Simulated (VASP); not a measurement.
Level of theory: PBE GGA, VASP's PBE PAW potentials (set 64) (plane waves; VASP).

A VASP calculation is set up with these files.

INCAR:
```
SIGMA  =  0.01   ! width (eV)
LASPH  =  .True.
SYSTEM  =  KF
EDIFF  =  1E-12
LREAL  =  .False.   ! projection in real space or not
NELM  =  100   ! most electronic steps
ISMEAR  =  0   ! Gaussian
ENCUT  =  400
ISIF  =  2
PREC  =  Accurate
LWAVE  =  .False.
ALGO  =  Normal
GGA  =  PE   ! PBE
LCHARG  =  .False.
```

### POSCAR
```
KF
1
    0.0000000000     2.5893820000     2.5893820000
    2.5893820000     0.0000000000     2.5893820000
    2.5893820000     2.5893820000     0.0000000000
K F
1 1
Direct
  0.0000000000   0.0000000000   0.0000000000
  0.5000000000   0.5000000000   0.5000000000
```

KPOINTS:
```
Automatic mesh
0
Gamma
  11 11 11
0 0 0
```

POTCAR, in this order: K_sv F (PBE.64 set). Program: vasp_std.

Output of the run:

### OSZICAR
```
...
DAV:  12    -0.823293274321E+01    0.62320E-05   -0.52271E-05  1708   0.640E-02    0.653E-03
DAV:  13    -0.823293230575E+01    0.43746E-06   -0.48450E-06  1508   0.222E-02    0.221E-03
DAV:  14    -0.823293238647E+01   -0.80718E-07   -0.19514E-07  1716   0.460E-03    0.607E-04
DAV:  15    -0.823293241868E+01   -0.32207E-07   -0.26515E-08  1624   0.157E-03    0.185E-04
DAV:  16    -0.823293242141E+01   -0.27301E-08   -0.81454E-10  1656   0.300E-04    0.202E-05
DAV:  17    -0.823293242256E+01   -0.11566E-08   -0.54518E-11  1896   0.656E-05    0.829E-06
DAV:  18    -0.823293242297E+01   -0.40313E-09   -0.18762E-12  1944   0.140E-05    0.531E-06
DAV:  19    -0.823293242310E+01   -0.13210E-09   -0.47102E-13  1440   0.842E-06    0.100E-06
DAV:  20    -0.823293242303E+01    0.65256E-10    0.78348E-14  1228   0.251E-06    0.231E-07
DAV:  21    -0.823293242296E+01    0.71168E-10   -0.12078E-12  1064   0.753E-07    0.415E-07
DAV:  22    -0.823293242295E+01    0.97771E-11   -0.75974E-13  1116   0.447E-07    0.172E-08
DAV:  23    -0.823293242295E+01    0.31832E-11    0.43892E-13  1012   0.138E-07    0.482E-08
DAV:  24    -0.823293242297E+01   -0.20691E-10   -0.20391E-12   996   0.661E-08    0.990E-09
DAV:  25    -0.823293242293E+01    0.37289E-10    0.75835E-13  1064   0.308E-08    0.367E-09
DAV:  26    -0.823293242296E+01   -0.27740E-10   -0.11658E-12  1068   0.153E-08    0.291E-09
DAV:  27    -0.823293242297E+01   -0.12051E-10   -0.35030E-13  1040   0.885E-09    0.127E-09
DAV:  28    -0.823293242293E+01    0.37517E-10   -0.29854E-13   908   0.489E-09    0.340E-10
DAV:  29    -0.823293242299E+01   -0.55024E-10   -0.22141E-12   948   0.389E-09    0.733E-10
DAV:  30    -0.823293242294E+01    0.47976E-10   -0.15538E-12   928   0.259E-09    0.548E-11
DAV:  31    -0.823293242295E+01   -0.81855E-11   -0.12460E-12   912   0.187E-09    0.195E-10
DAV:  32    -0.823293242296E+01   -0.14552E-10   -0.12378E-12   920   0.130E-09    0.521E-11
DAV:  33    -0.823293242295E+01    0.13188E-10   -0.12061E-12   828   0.105E-09    0.789E-11
DAV:  34    -0.823293242297E+01   -0.22055E-10   -0.12699E-12   892   0.684E-10    0.714E-11
DAV:  35    -0.823293242296E+01    0.10914E-10   -0.70101E-13   840   0.576E-10    0.333E-11
DAV:  36    -0.823293242295E+01    0.11596E-10   -0.90291E-13   812   0.407E-10    0.348E-11
DAV:  37    -0.823293242298E+01   -0.26830E-10   -0.11985E-12   876   0.379E-10    0.171E-11
DAV:  38    -0.823293242293E+01    0.45247E-10   -0.12663E-12   880   0.453E-10    0.260E-11
DAV:  39    -0.823293242296E+01   -0.27740E-10   -0.19412E-12   868   0.398E-10    0.252E-11
DAV:  40    -0.823293242296E+01    0.25011E-11   -0.17215E-12   824   0.283E-10    0.274E-11
DAV:  41    -0.823293242293E+01    0.26830E-10   -0.13474E-12   768   0.400E-10    0.155E-11
DAV:  42    -0.823293242296E+01   -0.26830E-10   -0.11547E-12   768   0.166E-10    0.185E-11
DAV:  43    -0.823293242296E+01   -0.25011E-11   -0.14462E-12   792   0.124E-10    0.128E-11
DAV:  44    -0.823293242296E+01    0.34106E-11   -0.12739E-12   856   0.127E-10    0.103E-11
DAV:  45    -0.823293242294E+01    0.14779E-10   -0.15360E-12   864   0.545E-10    0.179E-11
DAV:  46    -0.823293242296E+01   -0.13642E-10   -0.36643E-13   852   0.471E-10    0.109E-11
DAV:  47    -0.823293242297E+01   -0.16144E-10   -0.53609E-13   812   0.758E-10    0.527E-12
DAV:  48    -0.823293242300E+01   -0.24784E-10   -0.13095E-12   888   0.242E-10    0.213E-11
DAV:  49    -0.823293242294E+01    0.55252E-10   -0.89803E-13   816   0.439E-10    0.270E-12
DAV:  50    -0.823293242299E+01   -0.48431E-10   -0.10399E-12   824   0.147E-10    0.362E-12
DAV:  51    -0.823293242297E+01    0.15007E-10   -0.14347E-12   776   0.113E-10    0.961E-12
DAV:  52    -0.823293242298E+01   -0.68212E-11   -0.10003E-12   740   0.225E-10    0.736E-12
DAV:  53    -0.823293242295E+01    0.36380E-10   -0.11829E-12   780   0.114E-10    0.247E-12
DAV:  54    -0.823293242293E+01    0.18645E-10   -0.11943E-12   804   0.990E-11    0.446E-12
DAV:  55    -0.823293242296E+01   -0.38199E-10   -0.13957E-12   836   0.132E-10    0.474E-12
DAV:  56    -0.823293242293E+01    0.29786E-10   -0.13005E-12   772   0.272E-10    0.490E-12
DAV:  57    -0.823293242296E+01   -0.23419E-10   -0.12551E-12   812   0.149E-10    0.456E-12
DAV:  58    -0.823293242293E+01    0.25238E-10   -0.96386E-13   832   0.132E-10    0.105E-12
DAV:  59    -0.823293242299E+01   -0.54115E-10   -0.11620E-12   836   0.169E-10    0.949E-13
DAV:  60    -0.823293242296E+01    0.31150E-10   -0.16871E-12   820   0.171E-10    0.326E-12
DAV:  61    -0.823293242299E+01   -0.29104E-10   -0.12625E-12   764   0.139E-10    0.581E-13
DAV:  62    -0.823293242296E+01    0.27967E-10   -0.11472E-12   732   0.201E-10    0.564E-12
DAV:  63    -0.823293242296E+01   -0.56843E-11   -0.11283E-12   756   0.112E-10    0.455E-12
DAV:  64    -0.823293242294E+01    0.18417E-10   -0.17403E-12   812   0.105E-10    0.134E-11
DAV:  65    -0.823293242297E+01   -0.23192E-10   -0.97188E-13   772   0.405E-10    0.424E-12
DAV:  66    -0.823293242293E+01    0.36607E-10   -0.82852E-13   756   0.311E-10    0.103E-11
DAV:  67    -0.823293242296E+01   -0.33651E-10   -0.49885E-13   820   0.125E-10    0.249E-12
DAV:  68    -0.823293242295E+01    0.10459E-10   -0.12747E-12   812   0.237E-10    0.394E-12
DAV:  69    -0.823293242299E+01   -0.32969E-10   -0.34383E-13   796   0.420E-10    0.421E-12
DAV:  70    -0.823293242300E+01   -0.12960E-10   -0.92495E-13   768   0.123E-10    0.435E-12
DAV:  71    -0.823293242297E+01    0.25466E-10   -0.14016E-12   772   0.132E-10    0.689E-12
DAV:  72    -0.823293242296E+01    0.12051E-10   -0.94563E-13   820   0.108E-10    0.518E-12
DAV:  73    -0.823293242297E+01   -0.72760E-11   -0.11097E-12   784   0.299E-10    0.388E-12
DAV:  74    -0.823293242296E+01    0.79581E-11   -0.14888E-12   772   0.401E-10    0.102E-11
DAV:  75    -0.823293242293E+01    0.31832E-10   -0.15100E-12   780   0.161E-10    0.231E-12
DAV:  76    -0.823293242298E+01   -0.53205E-10   -0.12149E-12   828   0.107E-10    0.367E-12
DAV:  77    -0.823293242294E+01    0.43428E-10   -0.17014E-12   788   0.112E-10    0.779E-13
DAV:  78    -0.823293242299E+01   -0.45247E-10   -0.10532E-12   772   0.991E-11    0.439E-12
DAV:  79    -0.823293242300E+01   -0.13870E-10   -0.11402E-12   804   0.172E-10    0.142E-12
DAV:  80    -0.823293242296E+01    0.39790E-10   -0.13526E-12   736   0.164E-10    0.721E-12
DAV:  81    -0.823293242300E+01   -0.43428E-10   -0.58484E-13   852   0.933E-11    0.279E-12
DAV:  82    -0.823293242294E+01    0.60481E-10   -0.13287E-12   760   0.358E-10    0.216E-12
DAV:  83    -0.823293242297E+01   -0.27740E-10   -0.12116E-12   820   0.134E-10    0.458E-12
DAV:  84    -0.823293242298E+01   -0.75033E-11   -0.14205E-12   788   0.125E-10    0.342E-12
DAV:  85    -0.823293242295E+01    0.25011E-10   -0.90853E-13   792   0.130E-10    0.779E-12
DAV:  86    -0.823293242297E+01   -0.17735E-10   -0.93438E-13   784   0.201E-10    0.137E-12
DAV:  87    -0.823293242297E+01   -0.29559E-11   -0.11766E-12   804   0.106E-10    0.271E-12
DAV:  88    -0.823293242295E+01    0.18190E-10   -0.52630E-13   832   0.313E-10    0.580E-12
DAV:  89    -0.823293242294E+01    0.18417E-10   -0.64571E-13   780   0.172E-10    0.579E-13
DAV:  90    -0.823293242294E+01   -0.84128E-11   -0.14627E-12   868   0.967E-11    0.269E-12
DAV:  91    -0.823293242296E+01   -0.15689E-10   -0.88225E-13   772   0.453E-10    0.240E-12
DAV:  92    -0.823293242298E+01   -0.21600E-10   -0.10371E-12   764   0.196E-10    0.433E-12
DAV:  93    -0.823293242295E+01    0.29559E-10   -0.94740E-13   836   0.108E-10    0.233E-12
DAV:  94    -0.823293242294E+01    0.10004E-10   -0.98012E-13   776   0.475E-10    0.264E-12
DAV:  95    -0.823293242297E+01   -0.26148E-10   -0.14052E-12   824   0.209E-10    0.309E-12
DAV:  96    -0.823293242297E+01    0.11369E-11   -0.17867E-12   776   0.382E-10    0.249E-12
DAV:  97    -0.823293242296E+01    0.77307E-11   -0.17154E-12   744   0.207E-10    0.945E-13
DAV:  98    -0.823293242293E+01    0.28649E-10   -0.18437E-12   756   0.109E-10    0.451E-13
DAV:  99    -0.823293242297E+01   -0.41155E-10   -0.18008E-12   856   0.121E-10    0.792E-13
DAV: 100    -0.823293242298E+01   -0.52296E-11   -0.17242E-12   748   0.302E-10
   1 F= -.82329324E+01 E0= -.82329324E+01  d E =-.662931E-23
```

File OUTCAR:
```
------------------------ aborting loop EDIFF was not reached (unconverged)  ----------------------------
  FORCE on cell =-STRESS in cart. coord.  units (eV):
  Direction    XX          YY          ZZ          XY          YZ          ZX
  --------------------------------------------------------------------------------------
  Total        0.1174602      0.1174602      0.1174602      0.0000000      0.0000000      0.0000000
  in kB        5.4197949      5.4197949      5.4197949      0.0000000      0.0000000      0.0000000
  external PRESSURE =       5.4197949 kB  Pullay stress =       0.0000000 kB
  volume of cell :       34.72
      direct lattice vectors                 reciprocal lattice vectors
     0.000000000  2.589382000  2.589382000    -0.193096268  0.193096268  0.193096268
     2.589382000  0.000000000  2.589382000     0.193096268 -0.193096268  0.193096268
     2.589382000  2.589382000  0.000000000     0.193096268  0.193096268 -0.193096268
  FREE ENERGIE OF THE ION-ELECTRON SYSTEM (eV)
  ---------------------------------------------------
  free  energy   TOTEN  =        -8.2329324230 eV

  energy  without entropy=       -8.2329324230  energy(sigma->0) =       -8.23293242
```
(Selected blocks of OUTCAR.)

stdout:
```
...
DAV:  81    -0.823293242300E+01   -0.43428E-10   -0.58484E-13   852   0.933E-11    0.279E-12
DAV:  82    -0.823293242294E+01    0.60481E-10   -0.13287E-12   760   0.358E-10    0.216E-12
DAV:  83    -0.823293242297E+01   -0.27740E-10   -0.12116E-12   820   0.134E-10    0.458E-12
DAV:  84    -0.823293242298E+01   -0.75033E-11   -0.14205E-12   788   0.125E-10    0.342E-12
DAV:  85    -0.823293242295E+01    0.25011E-10   -0.90853E-13   792   0.130E-10    0.779E-12
DAV:  86    -0.823293242297E+01   -0.17735E-10   -0.93438E-13   784   0.201E-10    0.137E-12
DAV:  87    -0.823293242297E+01   -0.29559E-11   -0.11766E-12   804   0.106E-10    0.271E-12
DAV:  88    -0.823293242295E+01    0.18190E-10   -0.52630E-13   832   0.313E-10    0.580E-12
DAV:  89    -0.823293242294E+01    0.18417E-10   -0.64571E-13   780   0.172E-10    0.579E-13
DAV:  90    -0.823293242294E+01   -0.84128E-11   -0.14627E-12   868   0.967E-11    0.269E-12
DAV:  91    -0.823293242296E+01   -0.15689E-10   -0.88225E-13   772   0.453E-10    0.240E-12
DAV:  92    -0.823293242298E+01   -0.21600E-10   -0.10371E-12   764   0.196E-10    0.433E-12
DAV:  93    -0.823293242295E+01    0.29559E-10   -0.94740E-13   836   0.108E-10    0.233E-12
DAV:  94    -0.823293242294E+01    0.10004E-10   -0.98012E-13   776   0.475E-10    0.264E-12
DAV:  95    -0.823293242297E+01   -0.26148E-10   -0.14052E-12   824   0.209E-10    0.309E-12
DAV:  96    -0.823293242297E+01    0.11369E-11   -0.17867E-12   776   0.382E-10    0.249E-12
DAV:  97    -0.823293242296E+01    0.77307E-11   -0.17154E-12   744   0.207E-10    0.945E-13
DAV:  98    -0.823293242293E+01    0.28649E-10   -0.18437E-12   756   0.109E-10    0.451E-13
DAV:  99    -0.823293242297E+01   -0.41155E-10   -0.18008E-12   856   0.121E-10    0.792E-13
DAV: 100    -0.823293242298E+01   -0.52296E-11   -0.17242E-12   748   0.302E-10

 -----------------------------------------------------------------------------
|                                                                             |
|           W    W    AA    RRRRR   N    N  II  N    N   GGGG   !!!           |
|           W    W   A  A   R    R  NN   N  II  NN   N  G    G  !!!           |
|           W    W  A    A  R    R  N N  N  II  N N  N  G       !!!           |
|           W WW W  AAAAAA  RRRRR   N  N N  II  N  N N  G  GGG   !            |
|           WW  WW  A    A  R   R   N   NN  II  N   NN  G    G                |
|           W    W  A    A  R    R  N    N  II  N    N   GGGG   !!!           |
|                                                                             |
|     The electronic self-consistency was not achieved in the given           |
|     number of steps (NELM). The forces and other quantities evaluated       |
|     might not be reliable so examine the results carefully. If you find     |
|     spurious results, we suggest increasing NELM, if you were close to      |
|     convergence or switching to a different ALGO or adjusting the           |
|     density mixing parameters otherwise.                                    |
|                                                                             |
 -----------------------------------------------------------------------------

   1 F= -.82329324E+01 E0= -.82329324E+01  d E =-.662931E-23
```

Convergence was not reached.

At this cut-off the stress carries a Pulay error, which pulls relaxed volumes low.

The structure comes from a computed database's KF entry; how it stands against other phases isn't given here. The cell was not relaxed at this level. The run is one of a series of settings (EDIFF = 1E-12 against the base run), some of them coarse on purpose.
